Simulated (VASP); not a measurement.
```xyz
3
Lattice="1.8615 -3.2242 0.0000 1.8615 3.2242 0.0000 0.0000 0.0000 6.0180" Properties=species:S:1:pos:R:3 pbc="T T T"
Sn     0.0000     0.0000     0.0000
S      1.8615     1.0747     1.5045
S      1.8615    -1.0747     4.5135
```

Computed with PBE GGA, VASP's PBE PAW potentials (set 64) (plane waves; VASP). Settings: 400 eV cut-off, 5×5×3 Γ-centred mesh, Gaussian smearing of 0.050 eV, potentials Sn_d S.

Give the stress tensor in GPa (positive for a compressed cell).

```
-1.20   0.00   0.00
 0.00  -1.20   0.00
 0.00   0.00  -1.41
```
The pressure is its mean diagonal, -1.27 GPa.

The compound is SnS2 in the 1T layered structure. The cell was not relaxed at this level.
